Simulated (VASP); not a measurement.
# KAg (Pm-3m) in VASP: vibrations by perturbation theory with PBE

Aim: the vibrations by perturbation theory of KAg with PBE.

Program: VASP 6.6.1. These are calculated values, not measurements. Logs are shortened: lines on timing, memory, paths and dates and some standing lists are left out, and cuts for length are marked.

### 1 The cell of the first run

Symmetry: Pm-3m, No. 221, cubic system. Conventional cell: a = 4.126 Å, b = 4.126 Å, c = 4.126 Å, α = 90.00°, β = 90.00°, γ = 90.00°. Within 4.7 Å of K (site symmetry m-3m) lie 8 Ag at 3.57 Å and 6 K at 4.13 Å. Ag (site symmetry m-3m) has 8 K at 3.57 Å and 6 Ag at 4.13 Å within 4.7 Å.

### 2 Vibrations by perturbation theory, PBE

Input file INCAR:

```
SYSTEM = KAg
PREC     = Accurate       ! precision mode
ENCUT    = 520            ! plane-wave cutoff, eV
EDIFF    = 1E-8           ! SCF threshold, eV
ISMEAR   = 1              ! smearing method
SIGMA    = 0.15           ! smearing width, eV
LREAL    = .FALSE.        ! projectors in reciprocal space
LASPH    = .TRUE.         ! aspherical terms in the spheres
NELM     = 80             ! most SCF steps
ALGO     = Normal         ! electronic algorithm
ISIF     = 2              ! what is computed and relaxed
LWAVE    = .FALSE.        ! write WAVECAR
LCHARG   = .TRUE.         ! write CHGCAR
GGA      = PE             ! functional
IBRION   = 8              ! ionic algorithm
NSW      = 1              ! ionic steps
```

Input file KPOINTS:

```
Automatic mesh
0
G
  12 12 12
  0 0 0
```

Input file POSCAR:

```
KAg
1.0
    4.1260826901      0.0000000000      0.0000000000
    0.0000000000      4.1260826901      0.0000000000
    0.0000000000      0.0000000000      4.1260826901
K Ag
1 1
Direct
    0.5000000000      0.5000000000      0.5000000000
    0.0000000000      0.0000000000      0.0000000000
```

Potentials or basis: VASP PAW PBE potentials, release 64 (K_sv, Ag).

Run with:

```sh
> cat potpaw_PBE.64/K_sv/POTCAR potpaw_PBE.64/Ag/POTCAR > POTCAR
> mpirun -np 1 vasp_std > vasp.out
```

OUTCAR:

```text
SYSTEM = KAg
   PREC = Accurate
   ENCUT = 520
   EDIFF = 1E-8
   ISMEAR = 1
   LREAL = .FALSE.
   LASPH = .TRUE.
   NELM = 80
   ISIF = 2
   GGA = PE
   IBRION = 8
   NSW = 1

 ion  position               nearest neighbor table
   1  0.500  0.500  0.500-   2 3.57   2 3.57   2 3.57   2 3.57   2 3.57   2 3.57   2 3.57   2 3.57

   2  0.000  0.000  0.000-   1 3.57   1 3.57   1 3.57   1 3.57   1 3.57   1 3.57   1 3.57   1 3.57

  LATTYP: Found a simple cubic cell.
 ALAT       =     4.1260826901

  Lattice vectors:

 A1 = (   4.1260826901,   0.0000000000,   0.0000000000)
 A2 = (   0.0000000000,   4.1260826901,   0.0000000000)
 A3 = (   0.0000000000,   0.0000000000,   4.1260826901)

Analysis of symmetry for initial positions (statically):
=====================================================================
 Subroutine PRICEL returns:
 Original cell was already a primitive cell.

 Routine SETGRP: Setting up the symmetry group for a
 simple cubic supercell.

 Subroutine GETGRP returns: Found 48 space group operations
 (whereof 48 operations were pure point group operations)
 out of a pool of 48 trial point group operations.

The static configuration has the point symmetry O_h .

Analysis of symmetry for dynamics (positions and initial velocities):
=====================================================================
 Subroutine PRICEL returns:
 Original cell was already a primitive cell.

 Routine SETGRP: Setting up the symmetry group for a
 simple cubic supercell.

 Subroutine GETGRP returns: Found 48 space group operations
 (whereof 48 operations were pure point group operations)
 out of a pool of 48 trial point group operations.

The dynamic configuration has the point symmetry O_h .

 Subroutine INISYM returns: Found 48 space group operations
 (whereof 48 operations are pure point group operations),
 and found     1 'primitive' translations

----------------------------------------------------------------------------------------

                                     Primitive cell

  volume of cell :      70.2447

  direct lattice vectors                    reciprocal lattice vectors
     4.126082690  0.000000000  0.000000000     0.242360630  0.000000000  0.000000000
     0.000000000  4.126082690  0.000000000     0.000000000  0.242360630  0.000000000
     0.000000000  0.000000000  4.126082690     0.000000000  0.000000000  0.242360630

  length of vectors
     4.126082690  4.126082690  4.126082690     0.242360630  0.242360630  0.242360630

  position of ions in fractional coordinates (direct lattice)
     0.500000000  0.500000000  0.500000000
     0.000000000  0.000000000  0.000000000

  ion indices of the primitive-cell ions
   primitive index   ion index
                 1           1
                 2           2

----------------------------------------------------------------------------------------

 KPOINTS: Automatic mesh

Automatic generation of k-mesh.
 Grid dimensions read from file:
 generate k-points for:   12   12   12

 Generating k-lattice:

  Cartesian coordinates                     Fractional coordinates (reciprocal lattice)
     0.020196719  0.000000000  0.000000000     0.083333333  0.000000000  0.000000000
     0.000000000  0.020196719  0.000000000     0.000000000  0.083333333  0.000000000
[... 89 lines left out ...]
 non-spin polarized calculation
 Methfessel and Paxton  Order N= 1 SIGMA  =   0.15
  energy-cutoff  :      520.00
  volume of cell :       70.24
 maximum number of plane-waves:      1924
 NGX is ok and might be reduce to    32
   NGX = 15   NGY = 15   NGZ = 15

--------------------------------------- Ionic step        1  -------------------------------------------

 number of electron      20.0000003 magnetization

 Free energy of the ion-electron system (eV)
  ---------------------------------------------------
  ext. energy  EPLUGINS =         0.00000000
  ---------------------------------------------------
  free energy    TOTEN  =        -3.59378650 eV

  energy without entropy =       -3.59365881  energy(sigma->0) =       -3.59374394

 E-fermi :   1.7982     XC(G=0):  -7.9742

 val. band max:        1.7833097356   @ k =   0.5000   0.4167   0.3333
 cond. band min:       1.8323608208   @ k =   0.5000   0.1667   0.0833
 fundamental gap:      0.0490510852
 Fermi energy:         1.7982023582

 k-point     1 :       0.0000    0.0000    0.0000
  band No.  band energies     occupation
      1     -29.2298      2.00000
      2     -12.6756      2.00000
      3     -12.6756      2.00000
      4     -12.6756      2.00000
      5      -2.2147      2.00000
      6      -2.2147      2.00000
      7      -1.9191      2.00000
      8      -1.9191      2.00000
      9      -1.9191      2.00000
     10      -1.8382      2.00000
     11       5.9164      0.00000
     12       5.9164      0.00000
     13       7.2924      0.00000
     14       7.2924      0.00000
[... 377 lines left out ...]
      1     -29.2169      2.00000
      2     -12.7930      2.00000
      3     -12.7642      2.00000
      4     -12.6545      2.00000
      5      -2.1429      2.00000
      6      -2.1219      2.00000
      7      -2.0064      2.00000
      8      -1.9883      2.00000
      9      -1.8540      2.00000
     10       0.5469      2.00000
     11       2.9191     -0.00000
     12       3.9649     -0.00000
     13       6.1429      0.00000
     14       7.4572      0.00000

 [... further k-points ...]

------------------------ aborting loop because EDIFF is reached ----------------------------------------

  FORCE on cell =-STRESS in cart. coord.  units (eV):
  Direction    XX          YY          ZZ          XY          YZ          ZX
  --------------------------------------------------------------------------------------
  -------------------------------------------------------------------------------------
  Total        0.0007271      0.0007271      0.0007271      0.0000000      0.0000000      0.0000000
  in kB        0.0165835      0.0165835      0.0165835      0.0000000      0.0000000      0.0000000
  external PRESSURE =       0.0165835 kB  Pullay stress =       0.0000000 kB

 VOLUME and BASIS-vectors are now :
 -----------------------------------------------------------------------------
  energy-cutoff  :      520.00
  volume of cell :       70.24
      direct lattice vectors                 reciprocal lattice vectors
     4.126082690  0.000000000  0.000000000     0.242360630  0.000000000  0.000000000
     0.000000000  4.126082690  0.000000000     0.000000000  0.242360630  0.000000000
     0.000000000  0.000000000  4.126082690     0.000000000  0.000000000  0.242360630

 POSITION                                       TOTAL-FORCE (eV/Angst)
 -----------------------------------------------------------------------------------
      2.06304      2.06304      2.06304         0.000000      0.000000      0.000000
      0.00000      0.00000      0.00000         0.000000      0.000000      0.000000
 -----------------------------------------------------------------------------------
    total drift:                                0.000000      0.000000     -0.000000

  FREE ENERGIE OF THE ION-ELECTRON SYSTEM (eV)
  ---------------------------------------------------
  free  energy   TOTEN  =        -3.5937865043 eV

  energy  without entropy=       -3.5936588057  energy(sigma->0) =       -3.59374394

[... ionic steps 2 to 3 ...]

--------------------------------------- Ionic step        4  -------------------------------------------

------------------------ aborting loop because EDIFF is reached ----------------------------------------

[... ionic steps 5 to 6 ...]

--------------------------------------- Ionic step        7  -------------------------------------------

 Free energy of the ion-electron system (eV)
  ---------------------------------------------------
  ---------------------------------------------------
  free energy    TOTEN  =        -0.30375827 eV

  energy without entropy =       -0.30375827

------------------------ aborting loop because EDIFF is reached ----------------------------------------

 INTERNAL STRAIN TENSOR  FOR ION    2  DIRECTION 1   (eV/Angst):
 -----------------------------------------------------------------------------
    -0.00634  0.00000  0.00000
     0.00000  0.00253  0.00000
     0.00000  0.00000  0.00253

 INTERNAL STRAIN TENSOR FOR ION    2 for displacements in x,y,z  (eV/Angst):
          X           Y           Z          XY          YZ          ZX
  --------------------------------------------------------------------------------
  x     0.00000     0.00000     0.00000     0.00000     0.00000     0.00000
  y     0.00000     0.00000     0.00000     0.00000     0.00000     0.00000
  z     0.00000     0.00000     0.00000     0.00000     0.00000     0.00000

 SECOND DERIVATIVES (NOT SYMMETRIZED)
 ------------------------------------
               1X          1Y          1Z          2X          2Y          2Z
  1X    -0.913608   -0.000000   -0.000000    0.913608    0.000000    0.000000
  1Y    -0.000000   -0.913608   -0.000000    0.000000    0.913608    0.000000
  1Z    -0.000000   -0.000000   -0.913608    0.000000    0.000000    0.913608
  2X     0.911317   -0.000000    0.000000   -0.911317    0.000000    0.000000
  2Y    -0.000000    0.911317   -0.000000    0.000000   -0.911317    0.000000
  2Z    -0.000000   -0.000000    0.911317    0.000000    0.000000   -0.911317

 Eigenvectors and eigenvalues of the dynamical matrix
 ----------------------------------------------------

   1 f  =    2.788501 THz    17.520667 2PiTHz   93.014371 cm-1    11.532307 meV
             X         Y         Z           dx          dy          dz
      2.063041  2.063041  2.063041    -0.605993   -0.605993    0.000000
      0.000000  0.000000  0.000000     0.364379    0.364379    0.000000
[... 21 lines left out ...]
   6 f/i=    0.001546 THz     0.009716 2PiTHz    0.051582 cm-1     0.006395 meV
             X         Y         Z           dx          dy          dz
      2.063041  2.063041  2.063041     0.164392    0.262798    0.411652
      0.000000  0.000000  0.000000     0.273398    0.437055    0.684611

--------------------------------------------------------------------------------------------------------

 ELASTIC MODULI CONTR FROM IONIC RELAXATION (kBar)
 Direction    XX          YY          ZZ          XY          YZ          ZX
 --------------------------------------------------------------------------------
 XX           0.0000      0.0000      0.0000      0.0000      0.0000      0.0000
 YY           0.0000      0.0000      0.0000      0.0000      0.0000      0.0000
 ZZ           0.0000      0.0000      0.0000      0.0000      0.0000      0.0000
 XY           0.0000      0.0000      0.0000      0.0000      0.0000      0.0000
 YZ           0.0000      0.0000      0.0000      0.0000      0.0000      0.0000
 ZX           0.0000      0.0000      0.0000      0.0000      0.0000      0.0000
 --------------------------------------------------------------------------------
```

Wall time 5.9 min (1 thread of Intel Xeon Platinum 8488C (Sapphire Rapids), shared host); peak memory 0.54 GiB.

Results:

```
Highest phonon frequency at Γ : 93 cm⁻¹
```

Phonon frequencies in cm⁻¹ (negative: imaginary):
```tsv
q point	frequencies
(0.000, 0.000, 0.000)	0 0 0 93 93 93
```
